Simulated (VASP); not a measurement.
Calculation: PBE GGA, VASP's PBE PAW potentials (set 64) (plane waves; VASP 6.6.1).

Input for VASP

POSCAR:
```
CdSe
1
    2.1922128721    -3.7970238252     0.0000000000
    2.1922128721     3.7970238252     0.0000000000
    0.0000000000     0.0000000000     7.1374483480
Cd Se
2 2
Direct
  0.6666670000   0.3333330000   0.5001024707
  0.3333330000   0.6666670000   0.0001024707
  0.6600828959   0.3399171041   0.8758975293
  0.3333330000   0.6666670000   0.3758975293
```

INCAR:
```
SYSTEM = CdSe
PREC = Accurate; ENCUT = 480; LREAL = F
LASPH = T
EDIFF = 1E-7; NELM = 100; ALGO = Normal
LMAXMIX = 4
ISMEAR = 0; SIGMA = 0.05
GGA = PE
ISIF = 2
LWAVE = F; LCHARG = F
```

File KPOINTS:
```
Automatic mesh
0
Gamma
6 6 4
0 0 0
```

POTCAR, in this order: Cd Se (PBE.64 set). Program: vasp_std.

### Question
What does the run give for the energy per atom (σ→0), largest force, band gap (on the k-mesh)?

### Answer

```yaml
energy per atom (σ→0): -2.746 eV/atom
band gap (on the k-mesh): 0.54 eV
largest_force: 0.251 eV/Å
```

OSZICAR:
```
...
DAV:  10    -0.109837998266E+02   -0.14832E-03   -0.97675E-04  2260   0.370E-01    0.769E-02
DAV:  11    -0.109839253924E+02   -0.12557E-03   -0.32016E-04  2170   0.122E-01    0.236E-02
DAV:  12    -0.109838959638E+02    0.29429E-04   -0.13104E-04  2510   0.116E-01    0.749E-03
DAV:  13    -0.109838997175E+02   -0.37538E-05   -0.19791E-05  2158   0.251E-02    0.885E-03
DAV:  14    -0.109838992063E+02    0.51125E-06   -0.14908E-06  2488   0.726E-03    0.423E-03
DAV:  15    -0.109838995082E+02   -0.30198E-06   -0.25941E-07  2182   0.268E-03    0.454E-04
DAV:  16    -0.109838995373E+02   -0.29041E-07   -0.36385E-08  1450   0.989E-04
   1 F= -.10983900E+02 E0= -.10983900E+02  d E =-.176933E-14
```

The compound is CdSe in the wurtzite structure. This cell was strained or had an atom moved on purpose.
